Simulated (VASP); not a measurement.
A convergence study with VASP on CdSe (wurtzite): one setting is varied, all else stays as given below, so the limit is that of these other settings. ε∞ is the independent-particle value. The 5×5×3 Γ-centred mesh is far too coarse for it: it gives too much weight to the small PBE gap at Γ, so all values here are much too high for CdSe, and only their change with the number of bands is of use.

```xyz
4
Lattice="2.1500 -3.7239 0.0000 2.1500 3.7239 0.0000 0.0000 0.0000 7.0100" Properties=species:S:1:pos:R:3 pbc="T T T"
Cd     2.1500    -1.2413     3.5050
Cd     2.1500     1.2413     0.0000
Se     2.1500    -1.2413     6.1408
Se     2.1500     1.2413     2.6358
```

Computed with PBE GGA, VASP's PBE PAW potentials (set 64) (plane waves; VASP). The tightest run used: 550 eV cut-off, 5×5×3 Γ-centred mesh, Gaussian smearing of 0.050 eV, potentials Cd Se.

The settings run are NBANDS = 19; NBANDS = 20; NBANDS = 22; NBANDS = 26; NBANDS = 34; NBANDS = 50; NBANDS = 82; NBANDS = 146. From which on does the mean ε∞ stay within 0.3  of the tightest run?

From NBANDS = 34 on: it is off by 0.17 there and by no more than 0.3 in any finer run, while NBANDS = 26 is off by 0.39.
| setting | mean ε∞ | bands | difference judged () |
|---|---|---|---|
| NBANDS = 19 | 13.52 | 19 | 3.50 |
| NBANDS = 20 | 14.90 | 20 | 2.12 |
| NBANDS = 22 | 15.87 | 22 | 1.14 |
| NBANDS = 26 | 16.62 | 26 | 0.39 |
| NBANDS = 34 | 16.85 | 34 | 0.17 |
| NBANDS = 50 | 16.92 | 50 | 0.09 |
| NBANDS = 82 | 16.97 | 82 | 0.04 |
| NBANDS = 146 | 17.01 | 146 | 0.00 |

Left out are rungs that failed or repeat a setting and relaxations that didn't move; long series are thinned to 24 rows.

The compound is CdSe in the wurtzite structure. The cell was not relaxed at this level.
